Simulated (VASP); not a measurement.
# Sn in VASP: notebook, part 2 of 2

VASP 6.6.1.

**5. Molecular dynamics, PBE**

Contents of INCAR:

```
SYSTEM = Sn
PREC     = Normal         ! precision mode
ENCUT    = 350            ! plane-wave cutoff, eV
EDIFF    = 1E-5           ! SCF threshold, eV
ISMEAR   = -1             ! smearing method
SIGMA    = 0.0776         ! smearing width, eV
LREAL    = Auto         
LASPH    = .TRUE.         ! aspherical terms in the spheres
NELM     = 120            ! most SCF steps
ALGO     = Normal         ! electronic algorithm
ISIF     = 2              ! what is computed and relaxed
LWAVE    = .FALSE.        ! write WAVECAR
LCHARG   = .FALSE.        ! write CHGCAR
GGA      = PE             ! functional
ISYM     = -1           
IBRION   = 0              ! ionic algorithm
NSW      = 40             ! ionic steps
POTIM    = 3.0            ! step
TEBEG    = 900.0        
TEEND    = 900.0        
NELMIN   = 4            
RANDOM_SEED= 94667 0 0    
MDALGO   = 3            
LANGEVIN_GAMMA= 5            
GGA_COMPAT= .FALSE.      
MAXMIX   = 40
```

Contents of KPOINTS:

```
explicit points
1
Reciprocal
  0.25000000   0.25000000   0.25000000 1
```

Contents of POSCAR:

```
Sn
1.0
    8.0559810000     -0.0553090000     -0.5100630000
   -0.0553090000      7.8193870000     -0.2139990000
   -0.5100630000     -0.2139990000      7.9971090000
Sn
16
Direct
    0.1060526984      0.3145484374      0.4604806828
    0.9738980497      0.3605735504      0.8921855633
    0.5574569175      0.2992488529      0.4549092756
    0.7592629657      0.6419510535      0.8141214700
    0.9208163556      0.7501805558      0.1181203268
    0.4768519779      0.8799018429      0.8861389148
    0.0647775904      0.9142480848      0.7486212809
    0.5226451759      0.7275093837      0.5136920171
    0.2765908792      0.2043479570      0.0876595090
    0.2462893896      0.9539355616      0.3901637484
    0.5020218599      0.2065840856      0.8038385696
    0.3142325176      0.5239785631      0.7160803989
    0.8954729189      0.1385387111      0.1298931167
    0.8322975282      0.5326969202      0.4826049908
    0.6182430143      0.5511380383      0.0867075153
    0.2296239464      0.6075153701      0.2978767566
```

Potentials or basis: VASP PAW PBE potentials, release 64 (Sn_d).

Run with:

```console
$ cat potpaw_PBE.64/Sn_d/POTCAR > POTCAR
$ mpirun -np 1 vasp_std > vasp.out
```

OUTCAR:

```text
SYSTEM = Sn
   PREC = Normal
   ENCUT = 350
   EDIFF = 1E-5
   ISMEAR = -1
   LREAL = Auto
   LASPH = .TRUE.
   NELM = 120
   ISIF = 2
   GGA = PE
   ISYM = -1
   IBRION = 0
   NSW = 40
   POTIM = 3.0
   TEBEG = 900.0
   NELMIN = 4

 ion  position               nearest neighbor table
   1  0.106  0.315  0.460-  14 2.83  12 2.90  16 2.92  10 3.10  13 3.20   9 3.52   3 3.65   2 3.75

   2  0.974  0.361  0.892-  13 2.77   4 2.86   9 3.04  12 3.50   5 3.52  14 3.67  15 3.73   7 3.73
                             1 3.75
   3  0.557  0.299  0.455-  14 2.84  11 3.01   8 3.38  12 3.47   9 3.52  10 3.64   1 3.65  15 3.71
                            16 3.75
   4  0.759  0.642  0.814-   5 2.70  15 2.71   2 2.86  14 2.88   8 2.99   6 3.05   7 3.35  12 3.67

   5  0.921  0.750  0.118-   4 2.70  15 2.86  16 2.98  13 3.04  10 3.50   2 3.52  14 3.60   7 3.61

   6  0.477  0.880  0.886-  11 2.68   4 3.05   8 3.22  12 3.22  15 3.25   7 3.39   9 3.46
   7  0.065  0.914  0.749-   4 3.35   6 3.39  10 3.41   5 3.61   9 3.68  12 3.69   2 3.73
   8  0.523  0.728  0.514-  16 2.86  10 2.97  14 2.97  12 2.98   4 2.99   6 3.22   3 3.38
   9  0.277  0.204  0.088-   2 3.04  11 3.09  13 3.18  10 3.23   6 3.46   1 3.52   3 3.52  16 3.54
                             7 3.68
  10  0.246  0.954  0.390-  16 2.77   8 2.97   1 3.10   9 3.23   7 3.41   5 3.50   3 3.64  13 3.66

[... 322 lines left out ...]

 number of electron     224.0000010 magnetization

------------------------ aborting loop because EDIFF is reached ----------------------------------------
[... 115 lines left out ...]
--------------------------------------- Ionic step       40  -------------------------------------------

 number of electron     224.0000065 magnetization

 Free energy of the ion-electron system (eV)
  ---------------------------------------------------
  ext. energy  EPLUGINS =         0.00000000
  ---------------------------------------------------
  free energy    TOTEN  =       -56.46687522 eV

  energy without entropy =      -56.27708658  energy(sigma->0) =      -56.37198090

 E-fermi :   6.4669     XC(G=0):  -9.5126

 val. band max:        6.3424944286   @ k =   0.2500   0.2500   0.2500
 cond. band min:       6.5684184015   @ k =   0.2500   0.2500   0.2500
 fundamental gap:      0.2259239730
 Fermi energy:         6.4668991662

 k-point     1 :       0.2500    0.2500    0.2500
  band No.  band energies     occupation
      1     -15.3833      2.00000
      2     -15.3209      2.00000
      3     -15.2580      2.00000
      4     -15.2381      2.00000
      5     -15.2282      2.00000
      6     -15.2228      2.00000
[... 116 lines left out ...]
    123       8.5276      0.00000
    124       8.5953      0.00000
 [bands above 124 left out]

------------------------ aborting loop because EDIFF is reached ----------------------------------------

  FORCE on cell =-STRESS in cart. coord.  units (eV):
  Direction    XX          YY          ZZ          XY          YZ          ZX
  --------------------------------------------------------------------------------------
  -------------------------------------------------------------------------------------
  Total        9.1492460      5.3867761      3.4990922      2.5375907      6.8088856      3.5510293
  in kB       29.2401906     17.2156655     11.1827927      8.1099182     21.7606033     11.3487793
  external PRESSURE =      19.2128829 kB  Pullay stress =       0.0000000 kB
[... 37 lines left out ...]
  ENERGY OF THE ELECTRON-ION-THERMOSTAT SYSTEM (eV)
  ---------------------------------------------------
% ion-electron   TOTEN  =       -56.466875  see above
  kinetic energy EKIN   =         3.287345
  kin. lattice  EKIN_LAT=         0.000000  (temperature 1589.49 K)
  nose potential ES     =         0.000000
  nose kinetic   EPS    =         0.000000
  ---------------------------------------------------
  total energy   ETOTAL =       -53.179530 eV
```

OSZICAR:

```text
N       E                     dE             d eps       ncg     rms          rms(c)
DAV:   1     0.261443227655E+04    0.26144E+04   -0.84681E+04   268   0.206E+03
DAV:   2     0.423168983507E+03   -0.21913E+04   -0.21485E+04   268   0.593E+02
[... 273 lines left out ...]
DAV:   1    -0.564603327740E+02   -0.41556E-01   -0.57696E-01   384   0.376E+00    0.264E-01
DAV:   2    -0.564665761426E+02   -0.62434E-02   -0.63200E-02   276   0.911E-01    0.769E-02
DAV:   3    -0.564668714440E+02   -0.29530E-03   -0.34779E-03   376   0.251E-01    0.708E-02
DAV:   4    -0.564668771940E+02   -0.57500E-05   -0.11419E-04   304   0.716E-02    0.547E-02
DAV:   5    -0.564668752209E+02    0.19730E-05   -0.99812E-06   152   0.219E-02
     40 T=  1589. E= -.53179530E+02 F= -.56466875E+02 E0= -.56371981E+02  EK= 0.32873E+01 SP= 0.00E+00 SK= 0.00E+00
```

CONTCAR:

```text
Sn
   1.00000000000000
     8.0559809999999992   -0.0553090000000000   -0.5100630000000000
    -0.0553090000000000    7.8193869999999999   -0.2139990000000000
    -0.5100630000000000   -0.2139990000000000    7.9971090000000000
  Sn
    16
Direct
     0.1116800197603206    0.3186518526025242    0.4502143399227935
     1.0101442085479664    0.3615348770396453    0.8500429363647478
     0.5233465648378807    0.3122366034620516    0.4831204998772345
     0.7292115608229677    0.6656011597140221    0.7862578187671064
     0.9040205764167191    0.7940503900758581    0.1285245393916786
     0.4305042300986489    0.8570293271839132    0.9992544160579122
[... 8 lines left out ...]
     0.5915393703056868    0.5336392547305572    0.1345904294965471
     0.1976182873381378    0.5833665731554187    0.2381453604177207

 -0.34140657E-03  0.50838436E-02 -0.75437319E-03
  0.45684913E-02 -0.39924907E-03 -0.45525868E-02
 -0.65890604E-02 -0.46581572E-03 -0.23520786E-02
  0.22794999E-02 -0.16370066E-03 -0.98083346E-04
 -0.23962824E-02 -0.18655940E-02  0.26543741E-02
 -0.55763034E-02 -0.82171537E-03  0.52321756E-02
[... 8 lines left out ...]
  0.79771858E-03 -0.14826542E-02  0.34995127E-03
 -0.60167417E-03 -0.42693305E-02 -0.26224117E-02

           1
   3.00000000000000
  0.10000000E+01  0.00000000E+00  0.00000000E+00  0.00000000E+00
  0.11155108E+00  0.32059487E+00  0.44997512E+00
  0.11742218E-01  0.36134892E+00  0.84843205E+00
  0.52082486E+00  0.31201134E+00  0.48207129E+00
  0.73006105E+00  0.66554480E+00  0.78627370E+00
  0.90318191E+00  0.79335398E+00  0.12944816E+00
  0.42854161E+00  0.85675027E+00  0.10845458E-02
[... 40 lines left out ...]
  0.00000000E+00  0.00000000E+00  0.00000000E+00
  0.00000000E+00  0.00000000E+00  0.00000000E+00
```

Wall time 9.9 min (1 thread of AMD EPYC 9R14 (Zen 4), shared host); peak memory 0.26 GiB.

Step by step:
| step | potential energy change (eV) | largest force (eV/Å) | pressure (GPa) | volume (Å³) | temperature (K) |
| --- | --- | --- | --- | --- | --- |
| 1 | 0.0000 | 2.3249 | 4.25 | 501.32 | 871 |
| 2 | 0.0678 | 2.3664 | 4.32 | 501.32 | 869 |
| 3 | 0.1165 | 2.3692 | 4.29 | 501.32 | 888 |
| 4 | 0.1541 | 2.3533 | 4.32 | 501.32 | 900 |
| 5 | 0.1878 | 2.3291 | 4.36 | 501.32 | 924 |
| 6 | 0.2044 | 2.2878 | 4.33 | 501.32 | 918 |
| 7 | 0.1990 | 2.2320 | 4.31 | 501.32 | 910 |
| 8 | 0.1663 | 2.1415 | 4.28 | 501.32 | 960 |
| 9 | 0.1107 | 2.0602 | 4.19 | 501.32 | 1007 |
| 10 | 0.0400 | 1.9554 | 4.09 | 501.32 | 1028 |
| 11 | -0.0401 | 1.8457 | 3.94 | 501.32 | 1081 |
| 12 | -0.1160 | 1.7212 | 3.88 | 501.32 | 1181 |
| 13 | -0.1850 | 1.6153 | 3.72 | 501.32 | 1243 |
| 14 | -0.2465 | 1.4943 | 3.60 | 501.32 | 1286 |
| 15 | -0.2991 | 1.4767 | 3.58 | 501.32 | 1319 |
| 16 | -0.3378 | 1.4701 | 3.51 | 501.32 | 1295 |
| 17 | -0.3603 | 1.4838 | 3.43 | 501.32 | 1242 |
| 18 | -0.3702 | 1.7100 | 3.34 | 501.32 | 1234 |
| 19 | -0.3691 | 2.0654 | 3.30 | 501.32 | 1199 |
| 20 | -0.3590 | 2.3863 | 3.24 | 501.32 | 1135 |
| 21 | -0.3418 | 2.6723 | 3.22 | 501.32 | 1144 |
| 22 | -0.3278 | 2.9361 | 3.19 | 501.32 | 1143 |
| 23 | -0.3085 | 3.1631 | 3.15 | 501.32 | 1120 |
| 24 | -0.2919 | 3.3473 | 3.09 | 501.32 | 1112 |
| 25 | -0.3050 | 3.4433 | 3.09 | 501.32 | 1097 |
| 26 | -0.3204 | 3.5111 | 3.07 | 501.32 | 1050 |
| 27 | -0.3499 | 3.5271 | 3.01 | 501.32 | 1015 |
| 28 | -0.4101 | 3.3965 | 2.98 | 501.32 | 1026 |
| 29 | -0.4926 | 3.1605 | 2.82 | 501.32 | 1058 |
| 30 | -0.5902 | 2.8600 | 2.70 | 501.32 | 1077 |
| 31 | -0.6869 | 2.5452 | 2.61 | 501.32 | 1137 |
| 32 | -0.7945 | 2.1829 | 2.53 | 501.32 | 1223 |
| 33 | -0.8998 | 1.8157 | 2.41 | 501.32 | 1241 |
| 34 | -0.9937 | 1.7888 | 2.34 | 501.32 | 1231 |
| 35 | -1.0791 | 1.8479 | 2.24 | 501.32 | 1286 |
| 36 | -1.1633 | 1.8756 | 2.15 | 501.32 | 1332 |
| 37 | -1.2371 | 1.8985 | 2.09 | 501.32 | 1364 |
| 38 | -1.3053 | 1.9235 | 2.01 | 501.32 | 1494 |
| 39 | -1.3686 | 1.9229 | 1.99 | 501.32 | 1577 |
| 40 | -1.4167 | 1.9098 | 1.92 | 501.32 | 1589 |

Caveat: spin-orbit coupling is left out, which moves the levels of the heavy elements.

**6. Summary**

```csv
task,cell,cutoff (eV),pressure (GPa),largest force (eV/Å)
single point,"as given, atomic positions A",400,2.4,1.77
single point,"as given, atomic positions B",400,2.8,1.90
single point,"as given, atomic positions C",400,1.4,1.51
molecular dynamics,"as given, atomic positions D",350,-,-
```

Alike in all rows: level PBE; potentials or basis VASP PAW PBE potentials, release 64 (Sn_d); no spin polarisation; k mesh 1 × 1 × 1, shifted; smearing fermi-dirac 0.0776 eV.

Caveats: spin-orbit coupling is left out, which moves the levels of the heavy elements; the atoms stand as in a frame of molecular dynamics (at least some runs).

Total energies depend on the potentials used, so only differences within one code and one set of settings carry meaning.
